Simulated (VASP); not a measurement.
# TiSn2O6 (Cmmm) in VASP: single point with LDA

Aim: the single point of TiSn2O6 with LDA.

Everything below comes from runs of VASP 6.6.1. Logs are shortened: lines on timing, memory, paths and dates and some standing lists are left out, and cuts for length are marked.

### Step 1. The cell of the first run

It takes space group Cmmm (No. 65, orthorhombic). Conventional cell: a = 6.594 Å, b = 6.607 Å, c = 9.303 Å, α = 90.00°, β = 90.00°, γ = 90.00°. Within 2.7 Å of Sn (site symmetry mmm) lie 6 O at 2.03 to 2.07 Å. Sn (site symmetry mm2) has 6 O at 2.04 to 2.05 Å within 2.7 Å. Sn (site symmetry mmm) has 6 O at 2.02 to 2.07 Å within 2.7 Å. Ti (site symmetry mm2) has 6 O at 1.94 to 1.97 Å within 2.6 Å. O (site symmetry m2m) has 2 Ti at 1.94 Å and 1 Sn at 2.07 Å and 1 O at 2.46 Å within 2.6 Å. O (site symmetry m) has 1 Ti at 1.97 Å and 2 Sn at 2.05 to 2.07 Å and 1 O at 2.52 Å within 2.6 Å. Within 3.2 Å of O (site symmetry m) lie 1 Ti at 1.95 Å and 2 Sn at 2.03 to 2.05 Å and 11 O at 2.69 to 3.13 Å. O (site symmetry 2mm) has 3 Sn at 2.02 to 2.04 Å and 1 O at 2.56 Å within 2.7 Å.

### Step 2. Single point, LDA

Input file INCAR:

```
SYSTEM = TiSn2O6
  PREC = Accurate
  ENCUT = 520
  EDIFF = 1E-7
  ISMEAR = 0
  SIGMA = 0.01
  LREAL = Auto
  LASPH = .TRUE.
  NELM = 80
  ALGO = Normal
  ISIF = 2
  LWAVE = .FALSE.
  LCHARG = .FALSE.
  GGA = CA
  NBANDS = 91
  LUSENCCL = .FALSE.
```

Input file KPOINTS:

```
Automatic mesh
0
G
  4 4 2
  0 0 0
```

Input file POSCAR:

```
TiSn2O6
1.0
    4.6673375224      0.0044881893      0.0000000000
    0.0044881893      4.6673375224      0.0000000000
    0.0000000000      0.0000000000      9.3032644740
Sn Ti O
4 2 12
Direct
    0.0000000000      0.0000000000      0.0000000000
    0.0000000000      0.0000000000      0.3291254479
    0.0000000000      0.0000000000      0.6708745521
    0.5000000000      0.5000000000      0.5000000000
    0.5000000000      0.5000000000      0.1607037952
    0.5000000000      0.5000000000      0.8392962048
    0.3136165893      0.3136165893      0.0000000000
    0.3096693670      0.3096693670      0.3235613756
    0.3096693670      0.3096693670      0.6764386244
    0.2038980135      0.7961019865      0.1633930820
    0.1942840925      0.8057159075      0.5000000000
    0.2038980135      0.7961019865      0.8366069180
    0.6863834107      0.6863834107      0.0000000000
    0.6903306330      0.6903306330      0.3235613756
    0.6903306330      0.6903306330      0.6764386244
    0.7961019865      0.2038980135      0.1633930820
    0.8057159075      0.1942840925      0.5000000000
    0.7961019865      0.2038980135      0.8366069180
```

Potentials or basis: VASP PAW LDA potentials, release 64 (Sn_d, Ti_sv, O).

Launch:

```console
cat potpaw_LDA.64/Sn_d/POTCAR potpaw_LDA.64/Ti_sv/POTCAR potpaw_LDA.64/O/POTCAR > POTCAR
mpirun -np 1 vasp_std > vasp.out
```

OUTCAR:

```text
SYSTEM = TiSn2O6
   PREC = Accurate
   ENCUT = 520
   EDIFF = 1E-7
   ISMEAR = 0
   LREAL = Auto
   LASPH = .TRUE.
   NELM = 80
   ISIF = 2
   GGA = CA

 ion  position               nearest neighbor table
   1  0.000  0.000  0.000-  10 2.03  12 2.03  16 2.03  18 2.03   7 2.07  13 2.07   2 3.06   3 3.06

   2  0.000  0.000  0.329-  11 2.04  17 2.04  16 2.05  10 2.05   8 2.05  14 2.05   1 3.06   3 3.18
                             4 3.66   4 3.66   4 3.67   4 3.67
   3  0.000  0.000  0.671-  11 2.04  17 2.04  12 2.05  18 2.05   9 2.05  15 2.05   1 3.06   2 3.18
                             4 3.66   4 3.66   4 3.67   4 3.67
   4  0.500  0.500  0.500-  11 2.02  17 2.02   8 2.07  14 2.07  15 2.07   9 2.07   5 3.16   6 3.16
                             2 3.66   3 3.66   2 3.66   3 3.66   2 3.67   3 3.67   2 3.67   3 3.67
   5  0.500  0.500  0.161-   7 1.94  13 1.94  10 1.95  16 1.95  14 1.97   8 1.97   4 3.16
   6  0.500  0.500  0.839-   7 1.94  13 1.94  12 1.95  18 1.95  15 1.97   9 1.97   4 3.16
   7  0.314  0.314  0.000-   5 1.94   6 1.94   1 2.07
   8  0.310  0.310  0.324-   5 1.97   2 2.05   4 2.07
   9  0.310  0.310  0.676-   6 1.97   3 2.05   4 2.07
  10  0.204  0.796  0.163-   5 1.95   1 2.03   2 2.05
  11  0.194  0.806  0.500-   4 2.02   3 2.04   2 2.04
  12  0.204  0.796  0.837-   6 1.95   1 2.03   3 2.05
  13  0.686  0.686  0.000-   5 1.94   6 1.94   1 2.07
  14  0.690  0.690  0.324-   5 1.97   2 2.05   4 2.07
  15  0.690  0.690  0.676-   6 1.97   3 2.05   4 2.07
  16  0.796  0.204  0.163-   5 1.95   1 2.03   2 2.05
  17  0.806  0.194  0.500-   4 2.02   3 2.04   2 2.04
  18  0.796  0.204  0.837-   6 1.95   1 2.03   3 2.05

  LATTYP: Found a base centered orthorhombic cell.
 ALAT       =     6.5942647662
 B/A-ratio  =     1.0019250844
 C/A-ratio  =     1.4108114860

  Lattice vectors:

 A1 = (  -0.0044881893,  -4.6673375224,   0.0000000000)
 A2 = (   4.6673375224,   0.0044881893,   0.0000000000)
 A3 = (   0.0000000000,   0.0000000000,   9.3032644740)

Analysis of symmetry for initial positions (statically):
=====================================================================
 Subroutine PRICEL returns:
 Original cell was already a primitive cell.

 Routine SETGRP: Setting up the symmetry group for a
 base centered orthorhombic supercell.

 Subroutine GETGRP returns: Found  8 space group operations
 (whereof  8 operations were pure point group operations)
 out of a pool of  8 trial point group operations.

The static configuration has the point symmetry D_2h.

Analysis of symmetry for dynamics (positions and initial velocities):
=====================================================================
 Subroutine PRICEL returns:
 Original cell was already a primitive cell.

 Routine SETGRP: Setting up the symmetry group for a
 base centered orthorhombic supercell.

 Subroutine GETGRP returns: Found  8 space group operations
 (whereof  8 operations were pure point group operations)
 out of a pool of  8 trial point group operations.

The dynamic configuration has the point symmetry D_2h.

 Subroutine INISYM returns: Found  8 space group operations
 (whereof  8 operations are pure point group operations),
 and found     1 'primitive' translations

----------------------------------------------------------------------------------------

                                     Primitive cell

  volume of cell :     202.6625

  direct lattice vectors                    reciprocal lattice vectors
     4.667337522  0.004488189  0.000000000     0.214255112 -0.000206031  0.000000000
     0.004488189  4.667337522  0.000000000    -0.000206031  0.214255112  0.000000000
     0.000000000  0.000000000  9.303264474     0.000000000  0.000000000  0.107489151

  length of vectors
     4.667339680  4.667339680  9.303264474     0.214255211  0.214255211  0.107489151

  position of ions in fractional coordinates (direct lattice)
     0.000000000  0.000000000  0.000000000
     0.000000000  0.000000000  0.329125448
     0.000000000  0.000000000  0.670874552
     0.500000000  0.500000000  0.500000000
     0.500000000  0.500000000  0.160703795
     0.500000000  0.500000000  0.839296205
[... 10 lines left out ...]
     0.805715908  0.194284092  0.500000000
     0.796101986  0.203898014  0.836606918

  ion indices of the primitive-cell ions
   primitive index   ion index
                 1           1
                 2           2
                 3           3
                 4           4
                 5           5
                 6           6
[... 10 lines left out ...]
                17          17
                18          18

----------------------------------------------------------------------------------------

 KPOINTS: Automatic mesh

Automatic generation of k-mesh.
 Grid dimensions read from file:
 generate k-points for:    4    4    2

 Generating k-lattice:

  Cartesian coordinates                     Fractional coordinates (reciprocal lattice)
     0.053563778 -0.000051508  0.000000000     0.250000000 -0.000000000  0.000000000
    -0.000051508  0.053563778  0.000000000    -0.000000000  0.250000000  0.000000000
     0.000000000  0.000000000  0.053744576     0.000000000  0.000000000  0.500000000

  Length of vectors
     0.053563803  0.053563803  0.053744576

  Shift w.r.t. Gamma in fractional coordinates (k-lattice)
     0.000000000  0.000000000  0.000000000

 Subroutine IBZKPT returns following result:
 ===========================================

 Found     14 irreducible k-points:

 Following reciprocal coordinates:
            Coordinates               Weight
  0.000000  0.000000  0.000000      1.000000
  0.250000  0.000000  0.000000      4.000000
  0.500000  0.000000  0.000000      2.000000
  0.250000  0.250000  0.000000      2.000000
  0.500000  0.250000  0.000000      4.000000
 -0.250000  0.250000  0.000000      2.000000
  0.500000  0.500000  0.000000      1.000000
  0.000000  0.000000  0.500000      1.000000
  0.250000  0.000000  0.500000      4.000000
  0.500000  0.000000  0.500000      2.000000
  0.250000  0.250000  0.500000      2.000000
  0.500000  0.250000  0.500000      4.000000
 -0.250000  0.250000  0.500000      2.000000
  0.500000  0.500000  0.500000      1.000000
   k-points           NKPTS =     14   k-points in BZ     NKDIM =     14   number of bands    NBANDS=     91
   number of dos      NEDOS =    301   number of ions     NIONS =     18
   total plane-waves  NPLWV =  90720
   dimension x,y,z NGX =    36 NGY =   36 NGZ =   70
   dimension x,y,z NGXF=    72 NGYF=   72 NGZF=  140
   ions per type =               4   2  12
   NGX,Y,Z   is equivalent  to a cutoff of  12.82, 12.82, 12.51 a.u.
   NGXF,Y,Z  is equivalent  to a cutoff of  25.65, 25.65, 25.02 a.u.
 SYSTEM =  TiSn2O6
   PREC   = accura    normal or accurate (medium, high low for compatibility)
   ISTART =      0    job   : 0-new  1-cont  2-samecut
   ICHARG =      2    charge: 1-file 2-atom 10-const
   ISPIN  =      1    spin polarized calculation?
   LNONCOLLINEAR =      F non collinear calculations
   LSORBIT =      F    spin-orbit coupling
   LASPH  =      T    aspherical Exc in radial PAW
   ENCUT  =  520.0 eV  38.22 Ry    6.18 a.u.   8.68  8.68 17.30*2*pi/ulx,y,z
   NELM   =     80;   NELMIN=  2; NELMDL= -5     # of ELM steps
   EDIFF  = 0.1E-06   stopping-criterion for ELM
   LREAL  =      T    real-space projection
   EDIFFG = 0.1E-05   stopping-criterion for IOM
   NSW    =      0    number of steps for IOM
   IBRION =     -1    ionic relax: 0-MD 1-quasi-New 2-CG
   NFREE  =      0    steps in history (QN), initial steepest desc. (CG)
   ISIF   =      2    stress and relaxation
   ISYM   =      2    0-nonsym 1-usesym 2-fastsym
   POTIM  = 0.5000    time-step for ionic-motion
   TEBEG  =    0.0;   TEEND  =   0.0 temperature during run
   PSTRESS=    0.0 pullay stress
   NELECT =     152.0000    total number of electrons
   NUPDOWN=      -1.0000    fix difference up-down
   EMIN   =  10.00;   EMAX   =-10.00  energy-range for DOS
   EFERMI =   0.00;   METHOD = LEGACY
   ISMEAR =     0;   SIGMA  =   0.01  broadening in eV -4-tet -1-fermi 0-gaus
   EFERMI_NEDOS =   21; number of points for ismear=-14 and -15
   IALGO  =     38    algorithm
   IMIX   =      4    mixing-type and parameters
     AMIX     =   0.40;   BMIX     =  1.00
     AMIX_MAG =   1.60;   BMIX_MAG =  1.00
  volume/ion in A,a.u.               =      11.26        75.98
  Fermi-wavevector in a.u.,A,eV,Ry     =   1.487413  2.810803 30.101494  2.212397
  Thomas-Fermi vector in A             =   2.600577
   LORBIT       =      0    0 simple, 1 ext, 2 COOP (PROOUT), +10 PAW based schemes
   GGA     = CA    functional components
   LHFCALC =     F    Hartree Fock is set to
   AEXX    =    0.0000 exact exchange contribution
   IVDW    =     0    specifies the selected vdW correction
   LEPSILON=     F    determine dielectric tensor
   LRPA    =     F    only Hartree local field effects (RPA)
 non-spin polarized calculation
 Gauss-broadening in eV      SIGMA  =   0.01
  energy-cutoff  :      520.00
  volume of cell :      202.66
 maximum number of plane-waves:      5504
 NGX is ok and might be reduce to    36
   NGX = 17   NGY = 17   NGZ = 35

 number of electron     151.9999942 magnetization

 Free energy of the ion-electron system (eV)
  ---------------------------------------------------
  ext. energy  EPLUGINS =         0.00000000
  ---------------------------------------------------
  free energy    TOTEN  =      -142.94782942 eV

  energy without entropy =     -142.94782942  energy(sigma->0) =     -142.94782942

 E-fermi :   5.8861     XC(G=0): -11.9349

 val. band max:        5.6935418406   @ k =   0.0000   0.0000   0.0000
 cond. band min:       7.7225266252   @ k =   0.0000   0.0000   0.0000
 fundamental gap:      2.0289847846
 Fermi energy:         5.8861022687

 k-point     1 :       0.0000    0.0000    0.0000
  band No.  band energies     occupation
      1     -50.3876      2.00000
      2     -50.3676      2.00000
      3     -27.2449      2.00000
      4     -27.0519      2.00000
      5     -27.0153      2.00000
      6     -26.9991      2.00000
[... 1263 lines left out ...]
     87      11.2961      0.00000
     88      11.4481      0.00000
 [bands above 88 left out]

------------------------ aborting loop because EDIFF is reached ----------------------------------------

  FORCE on cell =-STRESS in cart. coord.  units (eV):
  Direction    XX          YY          ZZ          XY          YZ          ZX
  --------------------------------------------------------------------------------------
  -------------------------------------------------------------------------------------
  Total        1.4953856      1.4953856      2.1655711     -0.0311935      0.0000000      0.0000000
  in kB       11.8219850     11.8219850     17.1202322     -0.2466048      0.0000000      0.0000000
  external PRESSURE =      13.5880674 kB  Pullay stress =       0.0000000 kB

 VOLUME and BASIS-vectors are now :
 -----------------------------------------------------------------------------
  energy-cutoff  :      520.00
  volume of cell :      202.66
      direct lattice vectors                 reciprocal lattice vectors
     4.667337522  0.004488189  0.000000000     0.214255112 -0.000206031  0.000000000
     0.004488189  4.667337522  0.000000000    -0.000206031  0.214255112  0.000000000
     0.000000000  0.000000000  9.303264474     0.000000000  0.000000000  0.107489151

 POSITION                                       TOTAL-FORCE (eV/Angst)
 -----------------------------------------------------------------------------------
      0.00000      0.00000      0.00000         0.000000      0.000000     -0.000000
      0.00000      0.00000      3.06194        -0.000000     -0.000000     -0.003516
      0.00000      0.00000      6.24132        -0.000000      0.000000      0.003516
      2.33591      2.33591      4.65163         0.000000      0.000000     -0.000000
      2.33591      2.33591      1.49507        -0.000000      0.000000      0.005754
      2.33591      2.33591      7.80819        -0.000000      0.000000     -0.005754
[... 10 lines left out ...]
      3.76142      0.91041      4.65163        -0.013911      0.013911     -0.000000
      3.71659      0.95523      7.78318        -0.047938      0.047938     -0.007047
 -----------------------------------------------------------------------------------
    total drift:                               -0.000000      0.000000      0.000000

  FREE ENERGIE OF THE ION-ELECTRON SYSTEM (eV)
  ---------------------------------------------------
  free  energy   TOTEN  =      -142.9478294236 eV

  energy  without entropy=     -142.9478294236  energy(sigma->0) =     -142.94782942
```

It took 3.6 min on 1 × NVIDIA H100 80GB with 1 thread of Intel Xeon Platinum 8481C at 2.70GHz (Sapphire Rapids), shared host; peak memory 1.3 GiB.

What came out:

| Quantity | Value |
| --- | --- |
| Free energy | -142.9478 eV |
| Pressure | 1.4 GPa |
| Largest force | 0.068 eV/Å |
| Band gap on the k mesh | 2.03 eV |

Forces in eV/Å, atoms in the order of the input:
```
Sn   0.000  0.000  0.000
Sn   0.000  0.000 -0.004
Sn   0.000  0.000  0.004
Sn   0.000  0.000  0.000
Ti   0.000  0.000  0.006
Ti   0.000  0.000 -0.006
O   -0.012 -0.012  0.000
O   -0.004 -0.004 -0.018
O   -0.004 -0.004  0.018
O    0.048 -0.048  0.007
O    0.014 -0.014  0.000
O    0.048 -0.048 -0.007
O    0.012  0.012  0.000
O    0.004  0.004 -0.018
O    0.004  0.004  0.018
O   -0.048  0.048  0.007
O   -0.014  0.014  0.000
O   -0.048  0.048 -0.007
```

Caveat: spin-orbit coupling is left out, which moves the levels of the heavy elements.
